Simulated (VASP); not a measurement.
VASP ran on this input.

POSCAR:
```
Mn
1
   -1.3717268110     1.3717268110     1.3717268110
    1.3717268110    -1.3717268110     1.3717268110
    1.3717268110     1.3717268110    -1.3717268110
Mn
1
Direct
  0.0000000000   0.0000000000   0.0000000000
```

### KPOINTS
```
Automatic mesh
0
Gamma
21 21 21
0 0 0
```

INCAR:
```
SYSTEM = Mn
PREC = Accurate
ENCUT = 400
EDIFF = 1E-7
NELM = 100
ALGO = Normal
LREAL = .FALSE.
LASPH = .TRUE.
ISMEAR = -5
GGA = PS
LMAXMIX = 4
LWAVE = .FALSE.
LCHARG = .TRUE.
LORBIT = 11
NEDOS = 601
ISIF = 2
```

POTCAR, in this order: Mn_pv (PBE.64 set). Program: vasp_std.

Question: Write an equivalent input for the unnamed code.

Answer: One equivalent input (not run):
Unnamed-code input:
```yaml
crystal:
  lattice:
    - [-1.3717268, 1.3717268, 1.3717268]
    - [1.3717268, -1.3717268, 1.3717268]
    - [1.3717268, 1.3717268, -1.3717268]
  atoms:
    - { symbol: Mn, position: [0.0000000, 0.0000000, 0.0000000] }
kpoints:
  mp_grid: { grid: [21, 21, 21] }
hamiltonian:
  xc: pbesol
  pseudopotentials: { kind: paw }
scf:
  occupations: { method: tetrahedron }
  max_iter: 100
output: { forces: true, stress: true, eigenvalues: true }
```
The two are equivalent in intent, not identical: each code has its own PAW files, so the cut-off isn't converted (ENCUT is set for VASP's; basis.ecutwfc is left out, and the unnamed code then takes the one that its files recommend); the unnamed code stops its SCF on the density residual and VASP on the energy change (EDIFF).

The structure was generated: Mn was put into the bcc type (Im-3m), which need not be its known phase. It was relaxed first, which changed the volume by -10 %.
